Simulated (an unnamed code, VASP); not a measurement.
One calculation of ZnCo2N4, two programs

```
CELL_PARAMETERS angstrom
0.00000 3.97910 3.97910
3.97910 0.00000 3.97910
3.97910 3.97910 0.00000
ATOMIC_POSITIONS crystal
Zn 0.12500 0.12500 0.12500
Zn 0.87500 0.87500 0.87500
Co 0.50000 0.50000 0.50000
Co 0.00000 0.50000 0.50000
Co 0.50000 0.50000 0.00000
Co 0.50000 0.00000 0.50000
N 0.26360 0.26360 0.26360
N 0.29080 0.73640 0.73640
N 0.26360 0.26360 0.70920
N 0.73640 0.29080 0.73640
N 0.70920 0.26360 0.26360
N 0.73640 0.73640 0.73640
N 0.26360 0.70920 0.26360
N 0.73640 0.73640 0.29080
```

The cell was built by a generator and needn't be a form met in nature.

Alike in both runs: task single point; functional PBEsol; k mesh 7 × 7 × 7; no spin polarisation.

```csv
,VASP,unnamed code
version,VASP 6.6.1,unnamed code
potentials or method,"VASP PAW PBE potentials, release 64 (Zn, Co, N)",PAW plane waves
plane-wave cutoff (eV),520,420
occupations,"fermi-dirac, width 0.1 eV",fermi-dirac
valence electrons in the cell,100,132
```

```csv
,VASP,unnamed code,unnamed code less VASP
pressure (GPa),3.1,3.0,-0.16
rms of the force components (eV/Å),0.006,0.019,+0.0126
```

Atom by atom the forces differ by 0.025 eV/Å (rms over components). The two sets of potentials don't hold the same shells in valence.

Caveats: the PAW data sets were made with another functional, which shifts forces and pressure a little (VASP); the run has no spin polarisation. Spin polarisation is off, so any magnetic state and its effect on volume and gap are missing. With open d or f shells a metallic result of PBEsol can be an artefact of self-interaction; +U or a hybrid may open a gap.
